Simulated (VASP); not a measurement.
# YbPb3 (Pm-3m) in VASP: single point with PBEsol

Aim: the single point of YbPb3 with PBEsol.

Everything below comes from runs of VASP 6.6.1. Logs are shortened: lines on timing, memory, paths and dates and some standing lists are left out, and cuts for length are marked.

### Step 1. The cell of the first run

It takes space group Pm-3m (No. 221, cubic). The conventional cell has a = 4.813 Å, b = 4.813 Å, c = 4.813 Å, α = 90.00°, β = 90.00°, γ = 90.00°. Within 4.5 Å of Yb (site symmetry m-3m) lie 12 Pb at 3.40 Å. Within 4.5 Å of Pb (site symmetry 4/mmm) lie 4 Yb at 3.40 Å and 8 Pb at 3.40 Å.

### Step 2. Single point, PBEsol

The input, INCAR:

```
SYSTEM = YbPb3
PREC = Accurate ; ENCUT = 600
EDIFF = 1E-6 ; ISMEAR = 0
SIGMA = 0.05 ; LREAL = .FALSE.
LASPH = .TRUE. ; NELM = 200
ALGO = Normal ; ISIF = 2
LWAVE = .FALSE. ; LCHARG = .FALSE.
GGA = PS ; NBANDS = 41
GGA_COMPAT = .FALSE. ; LMAXMIX = 6
```

The input, KPOINTS:

```
regular mesh
0
G
  6 6 6
  0 0 0
```

The input, POSCAR:

```
YbPb3
1.0
    4.8127526630      0.0000000000      0.0000000000
    0.0000000000      4.8127526630      0.0000000000
    0.0000000000      0.0000000000      4.8127526630
Yb Pb
1 3
Direct
    0.0000000000      0.0000000000      0.0000000000
    0.0000000000      0.5000000000      0.5000000000
    0.5000000000      0.5000000000      0.0000000000
    0.5000000000      0.0000000000      0.5000000000
```

Potentials or basis: VASP PAW PBE potentials, release 64 (Yb, Pb_d).

Run with:

```sh
$ cat potpaw_PBE.64/Yb/POTCAR potpaw_PBE.64/Pb_d/POTCAR > POTCAR
$ mpirun -np 1 vasp_std > vasp.out
```

OUTCAR:

```text
SYSTEM = YbPb3
   PREC = Accurate
   ENCUT = 600
   EDIFF = 1E-6
   ISMEAR = 0
   LREAL = .FALSE.
   LASPH = .TRUE.
   NELM = 200
   ISIF = 2
   GGA = PS

 ion  position               nearest neighbor table
   1  0.000  0.000  0.000-   2 3.40   3 3.40   4 3.40   2 3.40   4 3.40   2 3.40   3 3.40   2 3.40
                             3 3.40   4 3.40   4 3.40   3 3.40
   2  0.000  0.500  0.500-   1 3.40   3 3.40   4 3.40   1 3.40   3 3.40   1 3.40   4 3.40   1 3.40
                             3 3.40   4 3.40   3 3.40   4 3.40
   3  0.500  0.500  0.000-   1 3.40   2 3.40   4 3.40   2 3.40   4 3.40   1 3.40   4 3.40   4 3.40
                             1 3.40   2 3.40   2 3.40   1 3.40
   4  0.500  0.000  0.500-   1 3.40   2 3.40   3 3.40   1 3.40   3 3.40   2 3.40   3 3.40   3 3.40
                             1 3.40   2 3.40   1 3.40   2 3.40

  LATTYP: Found a simple cubic cell.
 ALAT       =     4.8127526630

  Lattice vectors:

 A1 = (   4.8127526630,   0.0000000000,   0.0000000000)
 A2 = (   0.0000000000,   4.8127526630,   0.0000000000)
 A3 = (   0.0000000000,   0.0000000000,   4.8127526630)

Analysis of symmetry for initial positions (statically):
=====================================================================
 Subroutine PRICEL returns:
 Original cell was already a primitive cell.

 Routine SETGRP: Setting up the symmetry group for a
 simple cubic supercell.

 Subroutine GETGRP returns: Found 48 space group operations
 (whereof 48 operations were pure point group operations)
 out of a pool of 48 trial point group operations.

The static configuration has the point symmetry O_h .

Analysis of symmetry for dynamics (positions and initial velocities):
=====================================================================
 Subroutine PRICEL returns:
 Original cell was already a primitive cell.

 Routine SETGRP: Setting up the symmetry group for a
 simple cubic supercell.

 Subroutine GETGRP returns: Found 48 space group operations
 (whereof 48 operations were pure point group operations)
 out of a pool of 48 trial point group operations.

The dynamic configuration has the point symmetry O_h .

 Subroutine INISYM returns: Found 48 space group operations
 (whereof 48 operations are pure point group operations),
 and found     1 'primitive' translations

----------------------------------------------------------------------------------------

                                     Primitive cell

  volume of cell :     111.4758

  direct lattice vectors                    reciprocal lattice vectors
     4.812752663  0.000000000  0.000000000     0.207781299  0.000000000  0.000000000
     0.000000000  4.812752663  0.000000000     0.000000000  0.207781299  0.000000000
     0.000000000  0.000000000  4.812752663     0.000000000  0.000000000  0.207781299

  length of vectors
     4.812752663  4.812752663  4.812752663     0.207781299  0.207781299  0.207781299

  position of ions in fractional coordinates (direct lattice)
     0.000000000  0.000000000  0.000000000
     0.000000000  0.500000000  0.500000000
     0.500000000  0.500000000  0.000000000
     0.500000000  0.000000000  0.500000000

  ion indices of the primitive-cell ions
   primitive index   ion index
                 1           1
                 2           2
                 3           3
                 4           4

----------------------------------------------------------------------------------------

 KPOINTS: regular mesh

Automatic generation of k-mesh.
 Grid dimensions read from file:
 generate k-points for:    6    6    6

 Generating k-lattice:

  Cartesian coordinates                     Fractional coordinates (reciprocal lattice)
     0.034630216  0.000000000  0.000000000     0.166666667  0.000000000  0.000000000
     0.000000000  0.034630216  0.000000000     0.000000000  0.166666667  0.000000000
     0.000000000  0.000000000  0.034630216     0.000000000  0.000000000  0.166666667

  Length of vectors
     0.034630216  0.034630216  0.034630216

  Shift w.r.t. Gamma in fractional coordinates (k-lattice)
     0.000000000  0.000000000  0.000000000

 Subroutine IBZKPT returns following result:
 ===========================================

 Found     20 irreducible k-points:

 Following reciprocal coordinates:
            Coordinates               Weight
  0.000000  0.000000  0.000000      1.000000
  0.166667  0.000000  0.000000      6.000000
  0.333333  0.000000  0.000000      6.000000
  0.500000  0.000000  0.000000      3.000000
  0.166667  0.166667  0.000000     12.000000
  0.333333  0.166667  0.000000     24.000000
[... 12 lines left out ...]
  0.500000  0.500000  0.333333      6.000000
  0.500000  0.500000  0.500000      1.000000
   k-points           NKPTS =     20   k-points in BZ     NKDIM =     20   number of bands    NBANDS=     41
   number of dos      NEDOS =    301   number of ions     NIONS =      4
   total plane-waves  NPLWV =  64000
   dimension x,y,z NGX =    40 NGY =   40 NGZ =   40
   dimension x,y,z NGXF=    80 NGYF=   80 NGZF=   80
   ions per type =               1   3
   NGX,Y,Z   is equivalent  to a cutoff of  13.82, 13.82, 13.82 a.u.
   NGXF,Y,Z  is equivalent  to a cutoff of  27.63, 27.63, 27.63 a.u.
 SYSTEM =  YbPb3
   PREC   = accura    normal or accurate (medium, high low for compatibility)
   ISTART =      0    job   : 0-new  1-cont  2-samecut
   ICHARG =      2    charge: 1-file 2-atom 10-const
   ISPIN  =      1    spin polarized calculation?
   LNONCOLLINEAR =      F non collinear calculations
   LSORBIT =      F    spin-orbit coupling
   LASPH  =      T    aspherical Exc in radial PAW
   ENCUT  =  600.0 eV  44.10 Ry    6.64 a.u.   9.61  9.61  9.61*2*pi/ulx,y,z
   NELM   =    200;   NELMIN=  2; NELMDL= -5     # of ELM steps
   EDIFF  = 0.1E-05   stopping-criterion for ELM
   LREAL  =      F    real-space projection
   EDIFFG = 0.1E-04   stopping-criterion for IOM
   NSW    =      0    number of steps for IOM
   IBRION =     -1    ionic relax: 0-MD 1-quasi-New 2-CG
   NFREE  =      0    steps in history (QN), initial steepest desc. (CG)
   ISIF   =      2    stress and relaxation
   ISYM   =      2    0-nonsym 1-usesym 2-fastsym
   POTIM  = 0.5000    time-step for ionic-motion
   TEBEG  =    0.0;   TEEND  =   0.0 temperature during run
   PSTRESS=    0.0 pullay stress
   NELECT =      66.0000    total number of electrons
   NUPDOWN=      -1.0000    fix difference up-down
   EMIN   =  10.00;   EMAX   =-10.00  energy-range for DOS
   EFERMI =   0.00;   METHOD = LEGACY
   ISMEAR =     0;   SIGMA  =   0.05  broadening in eV -4-tet -1-fermi 0-gaus
   EFERMI_NEDOS =   21; number of points for ismear=-14 and -15
   IALGO  =     38    algorithm
   IMIX   =      4    mixing-type and parameters
     AMIX     =   0.40;   BMIX     =  1.00
     AMIX_MAG =   1.60;   BMIX_MAG =  1.00
  volume/ion in A,a.u.               =      27.87       188.07
  Fermi-wavevector in a.u.,A,eV,Ry     =   1.374662  2.597735 25.710870  1.889696
  Thomas-Fermi vector in A             =   2.500068
   LORBIT       =      0    0 simple, 1 ext, 2 COOP (PROOUT), +10 PAW based schemes
   GGA     = PS    functional components
   LHFCALC =     F    Hartree Fock is set to
   AEXX    =    0.0000 exact exchange contribution
   IVDW    =     0    specifies the selected vdW correction
   LEPSILON=     F    determine dielectric tensor
   LRPA    =     F    only Hartree local field effects (RPA)
 non-spin polarized calculation
 Gauss-broadening in eV      SIGMA  =   0.05
  energy-cutoff  :      600.00
  volume of cell :      111.48
 maximum number of plane-waves:      3771
 NGX is ok and might be reduce to    40
   NGX = 19   NGY = 19   NGZ = 19

 number of electron      66.0000028 magnetization

 Free energy of the ion-electron system (eV)
  ---------------------------------------------------
  ext. energy  EPLUGINS =         0.00000000
  ---------------------------------------------------
  free energy    TOTEN  =       -17.33732652 eV

  energy without entropy =      -17.33664775  energy(sigma->0) =      -17.33698713

 E-fermi :   6.5239     XC(G=0): -10.7467

 val. band max:        6.4716663340   @ k =   0.1667   0.1667   0.0000
 cond. band min:       6.6710515732   @ k =   0.5000   0.3333   0.0000
 fundamental gap:      0.1993852392
 Fermi energy:         6.5239404751

 k-point     1 :       0.0000    0.0000    0.0000
  band No.  band energies     occupation
      1     -45.1174      2.00000
      2     -17.4711      2.00000
      3     -17.4711      2.00000
      4     -17.4711      2.00000
      5     -10.4478      2.00000
      6     -10.4478      2.00000
[... 33 lines left out ...]
     40       9.5147      0.00000
     41       9.5147      0.00000

 k-point     2 :       0.1667    0.0000    0.0000
  band No.  band energies     occupation
      1     -45.1174      2.00000
      2     -17.4760      2.00000
      3     -17.4716      2.00000
      4     -17.4716      2.00000
      5     -10.4423      2.00000
      6     -10.4159      2.00000
[... 33 lines left out ...]
     40      10.7253      0.00000
     41      10.8346      0.00000

 k-point     3 :       0.3333    0.0000    0.0000
  band No.  band energies     occupation
      1     -45.1173      2.00000
      2     -17.4859      2.00000
      3     -17.4726      2.00000
      4     -17.4726      2.00000
      5     -10.4307      2.00000
      6     -10.3568      2.00000
[... 33 lines left out ...]
     40      10.1999      0.00000
     41      10.7259      0.00000

 k-point     4 :       0.5000    0.0000    0.0000
  band No.  band energies     occupation
      1     -45.1173      2.00000
      2     -17.4908      2.00000
      3     -17.4731      2.00000
      4     -17.4731      2.00000
      5     -10.4245      2.00000
      6     -10.3141      2.00000
[... 649 lines left out ...]
     40      11.3595      0.00000
     41      11.7814      0.00000

 k-point    19 :       0.5000    0.5000    0.3333
  band No.  band energies     occupation
      1     -45.1171      2.00000
      2     -17.4829      2.00000
      3     -17.4829      2.00000
      4     -17.4800      2.00000
      5     -10.3289      2.00000
      6     -10.3289      2.00000
[... 33 lines left out ...]
     40      11.4485      0.00000
     41      12.7024      0.00000

 k-point    20 :       0.5000    0.5000    0.5000
  band No.  band energies     occupation
      1     -45.1171      2.00000
      2     -17.4818      2.00000
      3     -17.4818      2.00000
      4     -17.4818      2.00000
      5     -10.3420      2.00000
      6     -10.3420      2.00000
[... 33 lines left out ...]
     40      12.7615      0.00000
     41      12.7738      0.00000

------------------------ aborting loop because EDIFF is reached ----------------------------------------

  FORCE on cell =-STRESS in cart. coord.  units (eV):
  Direction    XX          YY          ZZ          XY          YZ          ZX
  --------------------------------------------------------------------------------------
  -------------------------------------------------------------------------------------
  Total        0.0115816      0.0115816      0.0115816      0.0000000      0.0000000      0.0000000
  in kB        0.1664557      0.1664557      0.1664557      0.0000000      0.0000000      0.0000000
  external PRESSURE =       0.1664557 kB  Pullay stress =       0.0000000 kB

 VOLUME and BASIS-vectors are now :
 -----------------------------------------------------------------------------
  energy-cutoff  :      600.00
  volume of cell :      111.48
      direct lattice vectors                 reciprocal lattice vectors
     4.812752663  0.000000000  0.000000000     0.207781299  0.000000000  0.000000000
     0.000000000  4.812752663  0.000000000     0.000000000  0.207781299  0.000000000
     0.000000000  0.000000000  4.812752663     0.000000000  0.000000000  0.207781299

 POSITION                                       TOTAL-FORCE (eV/Angst)
 -----------------------------------------------------------------------------------
      0.00000      0.00000      0.00000         0.000000      0.000000      0.000000
      0.00000      2.40638      2.40638         0.000000      0.000000      0.000000
      2.40638      2.40638      0.00000         0.000000      0.000000      0.000000
      2.40638      0.00000      2.40638         0.000000      0.000000      0.000000
 -----------------------------------------------------------------------------------
    total drift:                               -0.000000     -0.000000     -0.000000

  FREE ENERGIE OF THE ION-ELECTRON SYSTEM (eV)
  ---------------------------------------------------
  free  energy   TOTEN  =       -17.3373265205 eV

  energy  without entropy=      -17.3366477456  energy(sigma->0) =      -17.33698713
```

Run time: 4.8 min. Hardware: 1 thread of Intel Xeon Platinum 8259CL at 2.50GHz (Skylake/Cascade Lake), shared host; peak memory 0.31 GiB.

What came out:

```yaml
Free_energy: -17.3373 eV
Pressure: 0.0 GPa
Band_gap_on_the_k_mesh: zero (bands 33 and 34 overlap by 1.55 eV)
```

Caveat: the PAW data sets were made with another functional, which shifts forces and pressure a little; spin-orbit coupling is left out, which moves the levels of the heavy elements.

The gap in the log of VASP goes by the Fermi energy; the results here count the filled bands.